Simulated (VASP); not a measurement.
# NaRuS2 (C2/m) in VASP: single point with PBE+U

Aim: the single point of NaRuS2 with PBE+U.

Everything below comes from runs of VASP 6.6.1. Logs are shortened: lines on timing, memory, paths and dates and some standing lists are left out, and cuts for length are marked.

### 1 The cell of the first run

It takes space group C2/m (No. 12, monoclinic). Conventional cell: a = 6.463 Å, b = 3.442 Å, c = 6.452 Å, α = 90.00°, β = 106.81°, γ = 90.00°. Na (site symmetry 2/m) has 6 S at 2.78 to 2.79 Å and 6 Na at 3.44 to 3.66 Å and 4 Ru at 3.66 Å within 3.7 Å. Within 3.2 Å of Ru (site symmetry 2/m) lie 6 S at 2.40 to 2.42 Å. Within 3.2 Å of S (site symmetry m) lie 3 Ru at 2.40 to 2.42 Å and 3 Na at 2.78 to 2.79 Å and 2 S at 3.13 Å.

### 2 Single point, PBE+U, collinear spin, ferromagnetic start

File INCAR:

```
ALGO = Normal
EDIFF = 1E-7
ENCUT = 520
GGA = PE
ISIF = 2
ISMEAR = -1
ISPIN = 2
KPAR = 4
LASPH = T
LCHARG = F
LDAU = T
LDAUJ = 0 0 0
LDAUL = -1 2 -1
LDAUPRINT = 1
LDAUTYPE = 2
LDAUU = 0 2 0
LMAXMIX = 4
LORBIT = 11
LREAL = F
LWAVE = F
MAGMOM = 0.01 0.01 0.73 0.73 0.06 0.06 0.06 0.06
NBANDS = 47
NELM = 150
PREC = Accurate
SIGMA = 0.05
```

File KPOINTS:

```
k-points
0
Gamma
  11 6 11
```

File POSCAR:

```
NaRuS2
1.0
    1.7209711600     -2.9808094860      0.0000000000
   -5.5958775920     -3.2307814340      0.1430623680
    0.2033026710      2.1045831760     -6.2048843050
Na Ru S
2 2 4
Direct
    0.5000000000      0.5000000000      0.0000000000
    0.0000000000      0.0000000000      0.0000000000
    0.7500000000      0.2500000000      0.5000000000
    0.2500000000      0.7500000000      0.5000000000
    0.1508822180      0.3859770560      0.3017644350
    0.6508822180      0.8859770560      0.3017644350
    0.3491177820      0.1140229440      0.6982355650
    0.8491177820      0.6140229440      0.6982355650
```

Potentials or basis: VASP PAW PBE potentials, release 64 (Na_pv, Ru_pv, S).

Command:

```
$ cat potpaw_PBE.64/Na_pv/POTCAR potpaw_PBE.64/Ru_pv/POTCAR potpaw_PBE.64/S/POTCAR > POTCAR
$ mpirun -np 4 vasp_std > vasp.out
```

OUTCAR:

```text
EDIFF = 1E-7
   ENCUT = 520
   GGA = PE
   ISIF = 2
   ISMEAR = -1
   ISPIN = 2
   LASPH = T
   LORBIT = 11
   LREAL = F
   NELM = 150
   PREC = Accurate

 ion  position               nearest neighbor table
   1  0.500  0.500  0.000-   5 2.78   8 2.78   5 2.78   8 2.78
   2  0.000  0.000  0.000-   6 2.78   7 2.78   6 2.78   7 2.78
   3  0.750  0.250  0.500-   7 2.40   5 2.40   7 2.40   5 2.40   8 2.42   6 2.42
   4  0.250  0.750  0.500-   8 2.40   6 2.40   8 2.40   6 2.40   5 2.42   7 2.42
   5  0.151  0.386  0.302-   3 2.40   3 2.40   4 2.42   1 2.78   1 2.78
   6  0.651  0.886  0.302-   4 2.40   4 2.40   3 2.42   2 2.78   2 2.78
   7  0.349  0.114  0.698-   3 2.40   3 2.40   4 2.42   2 2.78   2 2.78
   8  0.849  0.614  0.698-   4 2.40   4 2.40   3 2.42   1 2.78   1 2.78

  LATTYP: Found a base centered monoclinic cell.
 ALAT       =    12.6506047016
 B/A-ratio  =     0.2720772959
 C/A-ratio  =     0.5108962428
 COS(beta)  =    -0.2158634545

  Lattice vectors:

 A1 = (   0.2033026710,   2.1045831760,  -6.2048843050)
 A2 = (   1.9242738310,  -0.8762263100,  -6.2048843050)
 A3 = (  -5.5958775920,  -3.2307814340,   0.1430623680)

Analysis of symmetry for initial positions (statically):
=====================================================================
 Subroutine PRICEL returns following result:

  LATTYP: Found a base centered monoclinic cell.
 ALAT       =     6.4631464118
 B/A-ratio  =     0.5325490248
 C/A-ratio  =     0.9982684427
 COS(beta)  =    -0.2892412547
[... 12 lines left out ...]
 Subroutine GETGRP returns: Found  4 space group operations
 (whereof  4 operations were pure point group operations)
 out of a pool of  4 trial point group operations.

The static configuration has the point symmetry C_2h.

Analysis of symmetry for dynamics (positions and initial velocities):
=====================================================================
 Subroutine PRICEL returns following result:

  LATTYP: Found a base centered monoclinic cell.
 ALAT       =     6.4631464118
 B/A-ratio  =     0.5325490248
 C/A-ratio  =     0.9982684427
 COS(beta)  =    -0.2892412547
[... 12 lines left out ...]
 Subroutine GETGRP returns: Found  4 space group operations
 (whereof  4 operations were pure point group operations)
 out of a pool of  4 trial point group operations.

The dynamic configuration has the point symmetry C_2h.

Analysis of structural, dynamic, and magnetic symmetry:
=====================================================================
 Subroutine PRICEL returns following result:

  LATTYP: Found a base centered monoclinic cell.
 ALAT       =     6.4631464118
 B/A-ratio  =     0.5325490248
 C/A-ratio  =     0.9982684427
 COS(beta)  =    -0.2892412547
[... 12 lines left out ...]
 Subroutine GETGRP returns: Found  4 space group operations
 (whereof  4 operations were pure point group operations)
 out of a pool of  4 trial point group operations.

The overall configuration has the point symmetry C_2h.

 Subroutine INISYM returns: Found  4 space group operations
 (whereof  4 operations are pure point group operations),
 and found     2 'primitive' translations

----------------------------------------------------------------------------------------

                                     Primitive cell

  volume of cell :      68.6969

  direct lattice vectors                    reciprocal lattice vectors
     1.937453216  3.105795460 -0.071531184    -0.012201439  0.328434836 -0.050164055
     3.658424376  0.124985974 -0.071531184     0.278332192 -0.174784174 -0.050164055
    -1.734150545 -1.001212284 -6.133353121    -0.003103791 -0.001791975 -0.161872860

  length of vectors
     3.661257586  3.661257587  6.451955103     0.332467666  0.332467666  0.161912530

  position of ions in fractional coordinates (direct lattice)
     0.000000000  0.000000000  0.000000000
     0.500000000  0.500000000  0.500000000
     0.764905161  0.764905162  0.301764435
     0.235094839  0.235094838  0.698235565

  ion indices of the primitive-cell ions
   primitive index   ion index
[... 112 lines left out ...]
  energy-cutoff  :      520.00
  volume of cell :      137.39
 maximum number of plane-waves:      3729
 NGX is ok and might be reduce to    28
   NGX = 13   NGY = 25   NGZ = 25

atom =   3  type =  2  l = 2

 onsite density matrix

spin component  1

  0.7210 -0.0020  0.0184 -0.1917  0.0173
 -0.0020  0.5857  0.0034 -0.0193 -0.1894
  0.0184  0.0034  0.8457  0.0059  0.0106
 -0.1917 -0.0193  0.0059  0.5634 -0.0020
  0.0173 -0.1894  0.0106 -0.0020  0.7011

spin component  2

  0.4736  0.0467 -0.1630 -0.0887 -0.1011
  0.0467  0.5410  0.0514 -0.0431 -0.1426
 -0.1630  0.0514  0.5354  0.0890 -0.0941
 -0.0887 -0.0431  0.0890  0.4912  0.0467
 -0.1011 -0.1426 -0.0941  0.0467  0.5904

 occupancies and eigenvectors

  o =  0.2770  v =  0.0000  0.0000  0.0000  0.0000  0.0000 -0.6867  0.0349 -0.6053  0.0604 -0.3965      0.0000  0.0000  0.0000  0.0000  0.0000  0.0000  0.0000  0.0000  0.0000  0.0000
  o =  0.4124  v =  0.0000  0.0000  0.0000  0.0000  0.0000  0.2628  0.4533 -0.2930  0.7852  0.1517      0.0000  0.0000  0.0000  0.0000  0.0000  0.0000  0.0000  0.0000  0.0000  0.0000
  o =  0.4284  v = -0.4668 -0.4206  0.0413 -0.7286 -0.2695  0.0000  0.0000  0.0000  0.0000  0.0000      0.0000  0.0000  0.0000  0.0000  0.0000  0.0000  0.0000  0.0000  0.0000  0.0000
  o =  0.4328  v =  0.0000  0.0000  0.0000  0.0000  0.0000  0.3088 -0.6812 -0.0000  0.3933 -0.5348      0.0000  0.0000  0.0000  0.0000  0.0000  0.0000  0.0000  0.0000  0.0000  0.0000
  o =  0.4499  v =  0.3076 -0.6827 -0.0000  0.3942 -0.5328  0.0000  0.0000  0.0000  0.0000  0.0000      0.0000  0.0000  0.0000  0.0000  0.0000  0.0000  0.0000  0.0000  0.0000  0.0000
  o =  0.7275  v =  0.0000  0.0000  0.0000  0.0000  0.0000  0.4575 -0.2080 -0.7401 -0.3603  0.2642      0.0000  0.0000  0.0000  0.0000  0.0000  0.0000  0.0000  0.0000  0.0000  0.0000
  o =  0.7819  v =  0.0000  0.0000  0.0000  0.0000  0.0000 -0.3933 -0.5348 -0.0000  0.3088  0.6812      0.0000  0.0000  0.0000  0.0000  0.0000  0.0000  0.0000  0.0000  0.0000  0.0000
  o =  0.8356  v =  0.4275 -0.1776 -0.7938 -0.3077  0.2468  0.0000  0.0000  0.0000  0.0000  0.0000      0.0000  0.0000  0.0000  0.0000  0.0000  0.0000  0.0000  0.0000  0.0000  0.0000
  o =  0.8380  v =  0.3942  0.5328  0.0000 -0.3076 -0.6827  0.0000  0.0000  0.0000  0.0000  0.0000      0.0000  0.0000  0.0000  0.0000  0.0000  0.0000  0.0000  0.0000  0.0000  0.0000
  o =  0.8651  v = -0.5910  0.2038 -0.6067  0.3529 -0.3412  0.0000  0.0000  0.0000  0.0000  0.0000      0.0000  0.0000  0.0000  0.0000  0.0000  0.0000  0.0000  0.0000  0.0000  0.0000

atom =   4  type =  2  l = 2

 onsite density matrix

spin component  1

  0.7210 -0.0020  0.0184 -0.1917  0.0173
 -0.0020  0.5857  0.0034 -0.0193 -0.1894
  0.0184  0.0034  0.8457  0.0059  0.0106
 -0.1917 -0.0193  0.0059  0.5634 -0.0020
  0.0173 -0.1894  0.0106 -0.0020  0.7011

spin component  2

  0.4736  0.0467 -0.1630 -0.0887 -0.1011
  0.0467  0.5410  0.0514 -0.0431 -0.1426
 -0.1630  0.0514  0.5354  0.0890 -0.0941
 -0.0887 -0.0431  0.0890  0.4912  0.0467
 -0.1011 -0.1426 -0.0941  0.0467  0.5904

 occupancies and eigenvectors

  o =  0.2770  v =  0.0000  0.0000  0.0000  0.0000  0.0000 -0.6867  0.0349 -0.6053  0.0604 -0.3965      0.0000  0.0000  0.0000  0.0000  0.0000  0.0000  0.0000  0.0000  0.0000  0.0000
  o =  0.4124  v =  0.0000  0.0000  0.0000  0.0000  0.0000  0.2628  0.4533 -0.2930  0.7852  0.1517      0.0000  0.0000  0.0000  0.0000  0.0000  0.0000  0.0000  0.0000  0.0000  0.0000
  o =  0.4284  v = -0.4668 -0.4206  0.0413 -0.7286 -0.2695  0.0000  0.0000  0.0000  0.0000  0.0000      0.0000  0.0000  0.0000  0.0000  0.0000  0.0000  0.0000  0.0000  0.0000  0.0000
  o =  0.4328  v =  0.0000  0.0000  0.0000  0.0000  0.0000  0.3088 -0.6812 -0.0000  0.3933 -0.5348      0.0000  0.0000  0.0000  0.0000  0.0000  0.0000  0.0000  0.0000  0.0000  0.0000
  o =  0.4499  v =  0.3076 -0.6827 -0.0000  0.3942 -0.5328  0.0000  0.0000  0.0000  0.0000  0.0000      0.0000  0.0000  0.0000  0.0000  0.0000  0.0000  0.0000  0.0000  0.0000  0.0000
  o =  0.7275  v =  0.0000  0.0000  0.0000  0.0000  0.0000  0.4575 -0.2080 -0.7401 -0.3603  0.2642      0.0000  0.0000  0.0000  0.0000  0.0000  0.0000  0.0000  0.0000  0.0000  0.0000
  o =  0.7819  v =  0.0000  0.0000  0.0000  0.0000  0.0000 -0.3933 -0.5348 -0.0000  0.3088  0.6812      0.0000  0.0000  0.0000  0.0000  0.0000  0.0000  0.0000  0.0000  0.0000  0.0000
  o =  0.8356  v =  0.4275 -0.1776 -0.7938 -0.3077  0.2468  0.0000  0.0000  0.0000  0.0000  0.0000      0.0000  0.0000  0.0000  0.0000  0.0000  0.0000  0.0000  0.0000  0.0000  0.0000
  o =  0.8380  v =  0.3942  0.5328  0.0000 -0.3076 -0.6827  0.0000  0.0000  0.0000  0.0000  0.0000      0.0000  0.0000  0.0000  0.0000  0.0000  0.0000  0.0000  0.0000  0.0000  0.0000
  o =  0.8651  v = -0.5910  0.2038 -0.6067  0.3529 -0.3412  0.0000  0.0000  0.0000  0.0000  0.0000      0.0000  0.0000  0.0000  0.0000  0.0000  0.0000  0.0000  0.0000  0.0000  0.0000

 number of electron      65.9999994 magnetization       1.9540566

 Free energy of the ion-electron system (eV)
  ---------------------------------------------------
  ext. energy  EPLUGINS =         0.00000000
  ---------------------------------------------------
  free energy    TOTEN  =       -38.14132552 eV

  energy without entropy =      -38.12089782  energy(sigma->0) =      -38.13111167

 E-fermi :   5.9075     XC(G=0): -10.3838

 val. band max:        5.9068521098   @ k =   0.1818   0.5000   0.0000
 cond. band min:       5.9102267063   @ k =  -0.0000   0.5000   0.2727
 fundamental gap:      0.0033745965
 Fermi energy:         5.9074593495

 spin component 1

 k-point     1 :       0.0000    0.0000    0.0000
  band No.  band energies     occupation
      1     -36.9022      1.00000
      2     -36.8950      1.00000
      3     -36.8712      1.00000
      4     -36.8604      1.00000
      5     -36.3384      1.00000
      6     -36.3159      1.00000
[... 2297 lines left out ...]
     44      13.0084      0.00000
     45      13.1341      0.00000

 [... further k-points ...]

 [bands above 45 left out]

------------------------ aborting loop because EDIFF is reached ----------------------------------------

  FORCE on cell =-STRESS in cart. coord.  units (eV):
  Direction    XX          YY          ZZ          XY          YZ          ZX
  --------------------------------------------------------------------------------------
  -------------------------------------------------------------------------------------
  Total        2.9108410      3.0116556      3.1034819     -0.0873081     -0.0382684     -0.0662037
  in kB       33.9439155     35.1195364     36.1903411     -1.0181175     -0.4462556     -0.7720154
  external PRESSURE =      35.0845977 kB  Pullay stress =       0.0000000 kB

 VOLUME and BASIS-vectors are now :
 -----------------------------------------------------------------------------
  energy-cutoff  :      520.00
  volume of cell :      137.39
      direct lattice vectors                 reciprocal lattice vectors
     1.720971160 -2.980809486  0.000000000     0.143714920 -0.252505493 -0.080936430
    -5.595877592 -3.230781434  0.143062368    -0.134617272 -0.077721318 -0.030772376
     0.203302671  2.104583176 -6.204884305    -0.003103791 -0.001791975 -0.161872860

 POSITION                                       TOTAL-FORCE (eV/Angst)
 -----------------------------------------------------------------------------------
     -1.93745     -3.10580      0.07153        -0.000000     -0.000000     -0.000000
      0.00000      0.00000      0.00000        -0.000000     -0.000000     -0.000000
     -0.00659     -1.99101     -3.06668        -0.000000     -0.000000     -0.000000
     -3.66501     -2.11600     -2.99515        -0.000000     -0.000000     -0.000000
     -1.83887     -1.06167     -1.81719        -0.010101     -0.005832      0.037045
     -3.77632     -4.16747     -1.74566        -0.010101     -0.005832      0.037045
      0.10472      0.06046     -4.31616         0.010101      0.005832     -0.037045
     -1.83274     -3.04534     -4.24463         0.010101      0.005832     -0.037045
 -----------------------------------------------------------------------------------
    total drift:                               -0.000000     -0.000000     -0.000000

  FREE ENERGIE OF THE ION-ELECTRON SYSTEM (eV)
  ---------------------------------------------------
  free  energy   TOTEN  =       -38.1413255222 eV

  energy  without entropy=      -38.1208978217  energy(sigma->0) =      -38.13111167

 total charge

# of ion       s       p       d       tot
------------------------------------------
    1        0.058   5.989   0.000   6.047
    2        0.058   5.989   0.000   6.047
    3        0.315   6.257   5.998  12.570
    4        0.315   6.257   5.998  12.570
    5        1.325   2.406   0.000   3.731
    6        1.325   2.406   0.000   3.731
    7        1.325   2.406   0.000   3.731
    8        1.325   2.406   0.000   3.731
--------------------------------------------------
tot          6.044  34.118  11.995  52.157

 magnetization (x)

# of ion       s       p       d       tot
------------------------------------------
    1        0.003   0.001   0.000   0.004
    2        0.003   0.001   0.000   0.004
    3        0.010   0.014   0.783   0.807
    4        0.010   0.014   0.783   0.807
    5        0.001   0.045   0.000   0.047
    6        0.001   0.045   0.000   0.047
    7        0.001   0.045   0.000   0.047
    8        0.001   0.045   0.000   0.047
--------------------------------------------------
tot          0.032   0.211   1.565   1.808
```

Wall time 8.4 min (4 MPI ranks of AMD EPYC 9R45 (Zen 5), shared host); peak memory 1.6 GiB.

What came out:

| Item | Value |
| --- | --- |
| Free energy | -38.1413 eV |
| Pressure | 3.5 GPa |
| Largest force | 0.039 eV/Å |
| Net moment | 1.95 μB per cell |
| Site moments | Na +0.00; Ru +0.81; S +0.05 μB |
| Valence electrons inside the program's atomic spheres | Na 6.05; Ru 12.57; S 3.73 |

Forces in eV/Å, atoms in the order of the input:
```
Na   0.000  0.000  0.000
Na   0.000  0.000  0.000
Ru   0.000  0.000  0.000
Ru   0.000  0.000  0.000
S   -0.010 -0.006  0.037
S   -0.010 -0.006  0.037
S    0.010  0.006 -0.037
S    0.010  0.006 -0.037
```

Stress tensor (GPa, compression positive):
```
 3.39 -0.10 -0.08
-0.10  3.51 -0.04
-0.08 -0.04  3.62
```

Levels at points of the mesh, in eV from the Fermi level:
Spin up:
| k point | band 30 | band 31 | band 32 | band 33 | band 34 | band 35 | band 36 | band 37 | band 38 | band 39 |
| --- | --- | --- | --- | --- | --- | --- | --- | --- | --- | --- |
| (0.00, 0.00, 0.00) | -1.30 | -1.19 | -0.95 | -0.85 | -0.59 | 2.44 | 2.58 | 2.78 | 2.92 | 4.12 |
| (0.00, 0.50, 0.00) | -1.26 | -0.42 | -0.42 | -0.28 | -0.28 | 1.59 | 1.59 | 2.39 | 2.39 | 5.69 |
Spin down:
| k point | band 30 | band 31 | band 32 | band 33 | band 34 | band 35 |
| --- | --- | --- | --- | --- | --- | --- |
| (0.00, 0.00, 0.00) | -0.78 | -0.66 | -0.55 | -0.49 | 0.08 | 2.81 |
| (0.00, 0.50, 0.00) | -0.54 | 0.03 | 0.03 | 0.17 | 0.17 | 1.95 |

Eigenvalues of the final occupation matrices:
```
    site  spin  trace               eigenvalues
site 3 d     1   3.42  0.43 0.45 0.84 0.84 0.87
site 3 d     2   2.63  0.28 0.41 0.43 0.73 0.78
site 4 d     1   3.42  0.43 0.45 0.84 0.84 0.87
site 4 d     2   2.63  0.28 0.41 0.43 0.73 0.78
```

Caveat: the cell stands under pressure.
